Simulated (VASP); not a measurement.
# LaAs (Pm-3m) in VASP: further runs, part 2 of 2

VASP 6.6.1. The steps go on from the part before.

**4. Single point, r2SCAN (27.03 Å³/atom)**

This run uses another cell than the first one, of 27.03 Å³/atom.

File POSCAR:

```
LaAs
1.0
    3.7811271818      0.0000000000      0.0000000000
    0.0000000000      3.7811271818      0.0000000000
    0.0000000000      0.0000000000      3.7811271818
La As
1 1
Direct
    0.0000000000      0.0000000000      0.0000000000
    0.5000000000      0.5000000000      0.5000000000
```

File INCAR.step1:

```
ALGO     = Normal         # electronic algorithm
EDIFF    = 1E-5           # SCF threshold, eV
ENCUT    = 550            # plane-wave cutoff, eV
GGA      = PE             # functional
GGA_COMPAT= F            
ISMEAR   = -1             # smearing method
LASPH    = T              # aspherical terms in the spheres
LCHARG   = F              # write CHGCAR
LMAXMIX  = 6              # l up to which the mixer works
LREAL    = F              # projectors in reciprocal space
LWAVE    = T              # write WAVECAR
NBANDS   = 15             # bands
NELM     = 200            # most SCF steps
PREC     = Accurate       # precision mode
SIGMA    = 0.02           # smearing width, eV
```

File INCAR.step2:

```
ALGO     = Normal         # electronic algorithm
EDIFF    = 1E-6           # SCF threshold, eV
ENCUT    = 550            # plane-wave cutoff, eV
GGA_COMPAT= F            
ISIF     = 2              # what is computed and relaxed
ISMEAR   = -1             # smearing method
ISTART   = 1            
LASPH    = T              # aspherical terms in the spheres
LCHARG   = F              # write CHGCAR
LMAXMIX  = 6              # l up to which the mixer works
LMIXTAU  = T            
LREAL    = F              # projectors in reciprocal space
LWAVE    = F              # write WAVECAR
METAGGA  = R2SCAN         # meta-GGA
NBANDS   = 15             # bands
NELM     = 200            # most SCF steps
PREC     = Accurate       # precision mode
SIGMA    = 0.02           # smearing width, eV
```

File KPOINTS:

```
k-points
0
Gamma
  6 6 6
```

The run is started by

```bash
> cat potpaw_PBE.64/La/POTCAR potpaw_PBE.64/As/POTCAR > POTCAR
> cp INCAR.step1 INCAR
> mpirun -np 1 vasp_std > vasp.out
> cp INCAR.step2 INCAR
> mpirun -np 1 vasp_std > vasp.out
```

Wall time 55 s (1 thread of Intel Xeon 8259CL, shared host); peak memory 0.16 GiB.

Results (log left out):

```yaml
Free_energy: -47.3071 eV
Pressure: -2.1 GPa
Band_gap_on_the_k_mesh: zero (bands 8 and 9 overlap by 0.42 eV)
```

Levels at points of the mesh, in eV from the Fermi level:
```csv
k point,band 5,band 6,band 7,band 8,band 9,band 10,band 11,band 12
"(0.00, 0.00, 0.00)",-10.97,-0.43,-0.43,0.18,0.18,0.18,2.36,2.36
"(0.50, 0.00, 0.00)",-9.62,-4.08,-0.85,-0.85,0.47,1.87,2.21,2.34
"(0.50, 0.50, 0.00)",-10.02,-1.99,-1.99,0.32,0.42,2.27,2.27,2.37
"(0.50, 0.50, 0.50)",-9.13,-3.83,-3.83,-3.83,2.35,2.35,2.35,2.64
```

Caveat: the structure was generated, so it needn't be the stable form of LaAs; semilocal functionals underestimate gaps, and a narrow one can read as zero; the PAW data sets were made with another functional, which shifts forces and pressure a little; spin-orbit coupling is left out, which moves the levels of the heavy elements.

**5. Single point, r2SCAN (27.82 Å³/atom)**

This run uses another cell than the first one, of 27.82 Å³/atom.

File POSCAR:

```
LaAs
1.0
    3.8174864044      0.0000000000      0.0000000000
    0.0000000000      3.8174864044      0.0000000000
    0.0000000000      0.0000000000      3.8174864044
La As
1 1
Direct
    0.0000000000      0.0000000000      0.0000000000
    0.5000000000      0.5000000000      0.5000000000
```

File INCAR.step1:

```
SYSTEM = LaAs
PREC     = Accurate       ! precision mode
ENCUT    = 550            ! plane-wave cutoff, eV
ISMEAR   = -1             ! smearing method
SIGMA    = 0.02           ! smearing width, eV
LREAL    = .FALSE.        ! projectors in reciprocal space
LASPH    = .TRUE.         ! aspherical terms in the spheres
NELM     = 200            ! most SCF steps
NBANDS   = 15             ! bands
GGA      = PE             ! functional
ALGO     = Normal         ! electronic algorithm
EDIFF    = 1E-5           ! SCF threshold, eV
LWAVE    = .TRUE.         ! write WAVECAR
LCHARG   = .FALSE.        ! write CHGCAR
GGA_COMPAT= .FALSE.      
LMAXMIX  = 6              ! l up to which the mixer works
```

File INCAR.step2:

```
SYSTEM = LaAs
PREC     = Accurate       ! precision mode
ENCUT    = 550            ! plane-wave cutoff, eV
EDIFF    = 1E-6           ! SCF threshold, eV
ISMEAR   = -1             ! smearing method
SIGMA    = 0.02           ! smearing width, eV
LREAL    = .FALSE.        ! projectors in reciprocal space
LASPH    = .TRUE.         ! aspherical terms in the spheres
NELM     = 200            ! most SCF steps
ALGO     = Normal         ! electronic algorithm
ISIF     = 2              ! what is computed and relaxed
LWAVE    = .FALSE.        ! write WAVECAR
LCHARG   = .FALSE.        ! write CHGCAR
METAGGA  = R2SCAN         ! meta-GGA
LMIXTAU  = .TRUE.       
NBANDS   = 15             ! bands
ISTART   = 1            
GGA_COMPAT= .FALSE.      
LMAXMIX  = 6              ! l up to which the mixer works
```

File KPOINTS:

```
regular mesh
0
G
  6 6 6
  0 0 0
```

The run is started by

```bash
> cat potpaw_PBE.64/La/POTCAR potpaw_PBE.64/As/POTCAR > POTCAR
> cp INCAR.step1 INCAR
> mpirun -np 1 vasp_std > vasp.out
> cp INCAR.step2 INCAR
> mpirun -np 1 vasp_std > vasp.out
```

Wall time 61 s (1 thread of Intel Xeon 8259CL, shared host); peak memory 0.16 GiB.

The run converged. Its results:

```yaml
Free_energy: -47.2778 eV
Pressure: -3.8 GPa
Band_gap_on_the_k_mesh: zero (bands 8 and 9 overlap by 0.42 eV)
```

Levels at points of the mesh, in eV from the Fermi level:
```
           k point  band 4  band 5  band 6  band 7  band 8  band 9  band 10  band 11  band 12  band 13
(0.00, 0.00, 0.00)  -17.12  -10.88   -0.38   -0.38    0.15    0.15     0.15     2.26     2.26     2.26
(0.50, 0.00, 0.00)  -17.04   -9.63   -4.00   -0.83   -0.83    0.49     1.82     2.11     2.25     2.25
(0.50, 0.50, 0.00)  -16.98   -9.95   -1.99   -1.99    0.31    0.40     2.17     2.17     2.33     2.33
(0.50, 0.50, 0.50)  -17.56   -9.12   -3.71   -3.71   -3.71    2.24     2.24     2.24     2.53     2.53
```

Caveat: the cell stands under tension; the structure was generated, so it needn't be the stable form of LaAs; semilocal functionals underestimate gaps, and a narrow one can read as zero; the PAW data sets were made with another functional, which shifts forces and pressure a little; spin-orbit coupling is left out, which moves the levels of the heavy elements.

**6. Single point, r2SCAN**

This run uses another cell than the first one, of 26.24 Å³/atom.

File POSCAR:

```
LaAs
1.0
    3.7440549201      0.0000000000      0.0000000000
    0.0000000000      3.7440549201      0.0000000000
    0.0000000000      0.0000000000      3.7440549201
La As
1 1
Direct
    0.0000000000      0.0000000000      0.0000000000
    0.5000000000      0.5000000000      0.5000000000
```

File INCAR.step1:

```
SYSTEM = LaAs
  PREC = Accurate
  ENCUT = 550
  ISMEAR = -1
  SIGMA = 0.02
  LREAL = .False.
  LASPH = .True.
  NELM = 200
  NBANDS = 15
  GGA = PE
  ALGO = Normal
  EDIFF = 1E-5
  LWAVE = .True.
  LCHARG = .False.
  GGA_COMPAT = .False.
  LMAXMIX = 6
```

File INCAR.step2:

```
SYSTEM = LaAs
  PREC = Accurate
  ENCUT = 550
  EDIFF = 1E-6
  ISMEAR = -1
  SIGMA = 0.02
  LREAL = .False.
  LASPH = .True.
  NELM = 200
  ALGO = Normal
  ISIF = 2
  LWAVE = .False.
  LCHARG = .False.
  METAGGA = R2SCAN
  LMIXTAU = .True.
  NBANDS = 15
  ISTART = 1
  GGA_COMPAT = .False.
  LMAXMIX = 6
```

File KPOINTS:

```
Automatic mesh
0
Gamma
  8 8 8
  0 0 0
```

Potentials or basis: VASP PAW PBE potentials, release 64 (La, As).

The run is started by

```bash
> cat potpaw_PBE.64/La/POTCAR potpaw_PBE.64/As/POTCAR > POTCAR
> cp INCAR.step1 INCAR
> mpirun -np 1 vasp_std > vasp.out
> cp INCAR.step2 INCAR
> mpirun -np 1 vasp_std > vasp.out
```

Run time: 2.5 min. Hardware: 1 thread of Intel Xeon 8259CL, shared host; peak memory 0.18 GiB.

Results (log left out):

```
Free energy            : -47.3229 eV
Pressure               : -0.1 GPa
Band gap on the k mesh : zero (bands 8 and 9 overlap by 0.43 eV)
```

Levels at points of the mesh, in eV from the Fermi level:
```csv
k point,band 6,band 7,band 8,band 9,band 10,band 11
"(0.00, 0.00, 0.00)",-0.60,-0.60,0.10,0.10,0.10,2.34
"(0.50, 0.00, 0.00)",-4.28,-1.00,-1.00,0.34,1.81,2.19
"(0.50, 0.50, 0.00)",-2.12,-2.12,0.22,0.32,2.26,2.26
"(0.50, 0.50, 0.50)",-4.08,-4.08,-4.08,2.34,2.34,2.34
```

Caveat: the structure was generated, so it needn't be the stable form of LaAs; semilocal functionals underestimate gaps, and a narrow one can read as zero; the PAW data sets were made with another functional, which shifts forces and pressure a little; spin-orbit coupling is left out, which moves the levels of the heavy elements.

**7. Overview**

```tsv
cell	k mesh	gap on the mesh (eV)	pressure (GPa)
a = 3.706 Å, 2 atoms	6 × 6 × 6	none	2.2
a = 3.744 Å, 2 atoms	6 × 6 × 6	none	-0.1
a = 3.781 Å, 2 atoms	6 × 6 × 6	none	-2.1
a = 3.817 Å, 2 atoms	6 × 6 × 6	none	-3.8
a = 3.744 Å, 2 atoms	8 × 8 × 8	none	-0.1
```

Alike in all rows: task single point; level r2SCAN; potentials or basis VASP PAW PBE potentials, release 64 (La, As); no spin polarisation; cutoff (eV) 550; smearing fermi-dirac 0.02 eV.

Caveats: the structure was generated, so it needn't be the stable form of LaAs; semilocal functionals underestimate gaps, and a narrow one can read as zero; the PAW data sets were made with another functional, which shifts forces and pressure a little; spin-orbit coupling is left out, which moves the levels of the heavy elements; the cell stands under tension (at least some runs).

Absolute energies hang on the potentials; compare differences alone.
